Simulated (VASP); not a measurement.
# Si2Cl in VASP: notebook

Si2Cl is run at these levels: PBEsol, HSE06; tasks: single point.

Everything below comes from runs of VASP 6.6.1. Logs are shortened: lines on timing, memory, paths and dates and some standing lists are left out, and cuts for length are marked.

## Step 1: The cell of the first run

The cell holds a slab with vacuum, 6 atoms: a = 3.840 Å, b = 3.840 Å, c = 16.000 Å, α = 90.00°, β = 90.00°, γ = 120.00°.

## Step 2: Single point, PBEsol

Input file INCAR:

```
SYSTEM = Si2Cl
PREC = Accurate ; ENCUT = 520
EDIFF = 1E-6 ; ISMEAR = 0
SIGMA = 0.01 ; LREAL = .FALSE.
LASPH = .TRUE. ; NELM = 80
ALGO = Normal ; ISIF = 2
LWAVE = .FALSE. ; LCHARG = .FALSE.
GGA = PS ; NBANDS = 24
LUSENCCL = .FALSE.
```

Input file KPOINTS:

```
Automatic mesh
0
G
  6 6 1
  0 0 0
```

Input file POSCAR:

```
Si2Cl
1.0
    3.8402969286      0.0000000000      0.0000000000
   -1.9201484643      3.3257946983      0.0000000000
    0.0000000000      0.0000000000     16.0000000000
Si Cl
4 2
Direct
    0.3333333333      0.6666666667      0.3785932960
    1.0000000000      1.0000000000      0.4265965975
    1.0000000000      1.0000000000      0.5734034025
    0.6666666667      0.3333333333      0.6214067040
    0.3333333333      0.6666666667      0.2495432294
    0.6666666667      0.3333333333      0.7504567706
```

Potentials or basis: VASP PAW PBE potentials, release 64 (Si, Cl).

Command:

```console
cat potpaw_PBE.64/Si/POTCAR potpaw_PBE.64/Cl/POTCAR > POTCAR
mpirun -np 1 vasp_std > vasp.out
```

OUTCAR:

```text
SYSTEM = Si2Cl
   PREC = Accurate
   ENCUT = 520
   EDIFF = 1E-6
   ISMEAR = 0
   LREAL = .FALSE.
   LASPH = .TRUE.
   NELM = 80
   ISIF = 2
   GGA = PS

 ion  position               nearest neighbor table
   1  0.333  0.667  0.379-   5 2.06   2 2.35   2 2.35   2 2.35
   2  0.000  0.000  0.427-   1 2.35   1 2.35   1 2.35   3 2.35
   3  0.000  0.000  0.573-   4 2.35   4 2.35   4 2.35   2 2.35
   4  0.667  0.333  0.621-   6 2.06   3 2.35   3 2.35   3 2.35
   5  0.333  0.667  0.250-   1 2.06
   6  0.667  0.333  0.750-   4 2.06

  LATTYP: Found a hexagonal cell.
 ALAT       =     3.8402969286
 C/A-ratio  =     4.1663445034

  Lattice vectors:

 A1 = (   3.8402969286,   0.0000000000,   0.0000000000)
 A2 = (  -1.9201484643,   3.3257946983,   0.0000000000)
 A3 = (   0.0000000000,   0.0000000000,  16.0000000000)

Analysis of symmetry for initial positions (statically):
=====================================================================
 Subroutine PRICEL returns:
 Original cell was already a primitive cell.

 Routine SETGRP: Setting up the symmetry group for a
 hexagonal supercell.

 Subroutine GETGRP returns: Found 12 space group operations
 (whereof 12 operations were pure point group operations)
 out of a pool of 24 trial point group operations.

The static configuration has the point symmetry D_3d.

Analysis of symmetry for dynamics (positions and initial velocities):
=====================================================================
 Subroutine PRICEL returns:
 Original cell was already a primitive cell.

 Routine SETGRP: Setting up the symmetry group for a
 hexagonal supercell.

 Subroutine GETGRP returns: Found 12 space group operations
 (whereof 12 operations were pure point group operations)
 out of a pool of 24 trial point group operations.

The dynamic configuration has the point symmetry D_3d.

 Subroutine INISYM returns: Found 12 space group operations
 (whereof 12 operations are pure point group operations),
 and found     1 'primitive' translations

----------------------------------------------------------------------------------------

                                     Primitive cell

[... 78 lines left out ...]
   ENCUT  =  520.0 eV  38.22 Ry    6.18 a.u.   7.14  7.14 29.75*2*pi/ulx,y,z
   NELM   =     80;   NELMIN=  2; NELMDL= -5     # of ELM steps
   EDIFF  = 0.1E-05   stopping-criterion for ELM
   LREAL  =      F    real-space projection
   EDIFFG = 0.1E-04   stopping-criterion for IOM
   NSW    =      0    number of steps for IOM
   IBRION =     -1    ionic relax: 0-MD 1-quasi-New 2-CG
   NFREE  =      0    steps in history (QN), initial steepest desc. (CG)
   ISIF   =      2    stress and relaxation
   ISYM   =      2    0-nonsym 1-usesym 2-fastsym
   POTIM  = 0.5000    time-step for ionic-motion
   TEBEG  =    0.0;   TEEND  =   0.0 temperature during run
   PSTRESS=    0.0 pullay stress
   NELECT =      30.0000    total number of electrons
   NUPDOWN=      -1.0000    fix difference up-down
   EMIN   =  10.00;   EMAX   =-10.00  energy-range for DOS
   EFERMI =   0.00;   METHOD = LEGACY
   ISMEAR =     0;   SIGMA  =   0.01  broadening in eV -4-tet -1-fermi 0-gaus
   EFERMI_NEDOS =   21; number of points for ismear=-14 and -15
   IALGO  =     38    algorithm
   IMIX   =      4    mixing-type and parameters
     AMIX     =   0.40;   BMIX     =  1.00
     AMIX_MAG =   1.60;   BMIX_MAG =  1.00
  volume/ion in A,a.u.               =      34.06       229.84
  Fermi-wavevector in a.u.,A,eV,Ry     =   0.863618  1.632002 10.147723  0.745837
  Thomas-Fermi vector in A             =   1.981595
   LORBIT       =      0    0 simple, 1 ext, 2 COOP (PROOUT), +10 PAW based schemes
   GGA     = PS    functional components
   LHFCALC =     F    Hartree Fock is set to
   AEXX    =    0.0000 exact exchange contribution
   IVDW    =     0    specifies the selected vdW correction
   LEPSILON=     F    determine dielectric tensor
   LRPA    =     F    only Hartree local field effects (RPA)
 non-spin polarized calculation
 Gauss-broadening in eV      SIGMA  =   0.01
  energy-cutoff  :      520.00
  volume of cell :      204.35
 maximum number of plane-waves:      5529
 NGX is ok and might be reduce to    30
   NGX = 15   NGY = 15   NGZ = 59

 number of electron      30.0000000 magnetization

 Free energy of the ion-electron system (eV)
  ---------------------------------------------------
  ext. energy  EPLUGINS =         0.00000000
  ---------------------------------------------------
  free energy    TOTEN  =       -29.62021993 eV

  energy without entropy =      -29.62021993  energy(sigma->0) =      -29.62021993

 E-fermi :   0.6602     XC(G=0):  -6.3715

 val. band max:        0.5788957454   @ k =   0.0000   0.0000   0.0000
 cond. band min:       1.5727646103   @ k =   0.5000   0.0000   0.0000
 fundamental gap:      0.9938688648
 Fermi energy:         0.6601684837

 k-point     1 :       0.0000    0.0000    0.0000
  band No.  band energies     occupation
      1     -15.2341      2.00000
      2     -15.2281      2.00000
      3     -10.7561      2.00000
      4      -9.5127      2.00000
      5      -5.8490      2.00000
      6      -4.6011      2.00000
[... 178 lines left out ...]
     23       6.9291      0.00000
     24       7.2886      0.00000

------------------------ aborting loop because EDIFF is reached ----------------------------------------

  FORCE on cell =-STRESS in cart. coord.  units (eV):
  Direction    XX          YY          ZZ          XY          YZ          ZX
  --------------------------------------------------------------------------------------
  -------------------------------------------------------------------------------------
  Total        0.7841576      0.7841576     -0.0944676      0.0000000     -0.0000000      0.0000000
  in kB        6.1479983      6.1479983     -0.7406502      0.0000000     -0.0000000      0.0000000
  external PRESSURE =       3.8517821 kB  Pullay stress =       0.0000000 kB

 VOLUME and BASIS-vectors are now :
 -----------------------------------------------------------------------------
  energy-cutoff  :      520.00
  volume of cell :      204.35
      direct lattice vectors                 reciprocal lattice vectors
     3.840296929  0.000000000  0.000000000     0.260396531  0.150340008 -0.000000000
    -1.920148464  3.325794698  0.000000000     0.000000000  0.300680015  0.000000000
     0.000000000  0.000000000 16.000000000     0.000000000 -0.000000000  0.062500000

 POSITION                                       TOTAL-FORCE (eV/Angst)
 -----------------------------------------------------------------------------------
     -0.00000      2.21720      6.05749         0.000000     -0.000000     -0.037810
      0.00000      0.00000      6.82555         0.000000      0.000000      0.001458
      0.00000      0.00000      9.17445         0.000000     -0.000000     -0.001458
      1.92015      1.10860      9.94251         0.000000      0.000000      0.037810
     -0.00000      2.21720      3.99269         0.000000      0.000000      0.025779
      1.92015      1.10860     12.00731        -0.000000     -0.000000     -0.025779
 -----------------------------------------------------------------------------------
    total drift:                               -0.000000      0.000000      0.000000

  FREE ENERGIE OF THE ION-ELECTRON SYSTEM (eV)
  ---------------------------------------------------
  free  energy   TOTEN  =       -29.6202199322 eV

  energy  without entropy=      -29.6202199322  energy(sigma->0) =      -29.62021993
```

It took 28 s on 1 × NVIDIA H100 80GB with 1 thread of AMD EPYC 7R13 (Zen 3), shared host; peak memory 1.3 GiB.

What came out:

| Property | Result |
| --- | --- |
| Free energy | -29.6202 eV |
| Largest force | 0.038 eV/Å |
| Band gap on the k mesh | 0.99 eV (least direct gap 1.60 eV) |

Forces in eV/Å, atoms in the order of the input:
```
Si   0.000  0.000 -0.038
Si   0.000  0.000  0.001
Si   0.000  0.000 -0.001
Si   0.000  0.000  0.038
Cl   0.000  0.000  0.026
Cl   0.000  0.000 -0.026
```

Caveat: the PAW data sets were made with another functional, which shifts forces and pressure a little.

## Step 3: Single point, PBEsol

This run uses another cell than the first one.

Input file INCAR:

```
SYSTEM = Si2Cl
PREC = Accurate
ENCUT = 520
EDIFF = 1E-6
ISMEAR = 0
SIGMA = 0.01
LREAL = .FALSE.
LASPH = .TRUE.
NELM = 100
ALGO = Normal
ISIF = 2
LWAVE = .FALSE.
LCHARG = .FALSE.
GGA = PS
NBANDS = 24
LUSENCCL = .FALSE.
```

KPOINTS is that of step 2.

Input file POSCAR:

```
Si2Cl
1.0
    3.8402969286      0.0000000000      0.0000000000
   -1.9201484643      3.3257946983      0.0000000000
    0.0000000000      0.0000000000     21.0000000000
Si Cl
4 2
Direct
    0.3333333333      0.6666666667      0.4074996541
    1.0000000000      1.0000000000      0.4440735981
    1.0000000000      1.0000000000      0.5559264019
    0.6666666667      0.3333333333      0.5925003459
    0.3333333333      0.6666666667      0.3091757939
    0.6666666667      0.3333333333      0.6908242061
```

Potentials or basis: VASP PAW PBE potentials, release 64 (Si, Cl).

Command:

```console
cat potpaw_PBE.64/Si/POTCAR potpaw_PBE.64/Cl/POTCAR > POTCAR
mpirun -np 1 vasp_std > vasp.out
```

It took 35 s on 1 × NVIDIA H100 80GB with 1 thread of AMD EPYC 7R13 (Zen 3), shared host; peak memory 1.4 GiB.

It converged, with:

```yaml
Free_energy: -29.6195 eV
Largest_force: 0.038 eV/Å
Band_gap_on_the_k_mesh: 0.99 eV (least direct gap 1.60 eV)
```

Forces on the atoms (eV/Å):
```
Si   0.000  0.000 -0.038
Si   0.000  0.000  0.002
Si   0.000  0.000 -0.002
Si   0.000  0.000  0.038
Cl   0.000  0.000  0.025
Cl   0.000  0.000 -0.025
```

Levels at points of the mesh, in eV from the valence-band top:
```csv
k point,band 11,band 12,band 13,band 14,band 15,band 16,band 17,band 18,band 19,band 20
"(0.00, 0.00, 0.00)",-2.66,-0.67,-0.67,0.00,0.00,1.60,1.67,3.22,3.22,3.40
"(0.50, 0.00, 0.00)",-3.33,-3.17,-1.92,-1.86,-1.08,0.99,1.53,2.09,3.61,4.78
```

Caveat: the PAW data sets were made with another functional, which shifts forces and pressure a little.

[end of part 1 of 2]
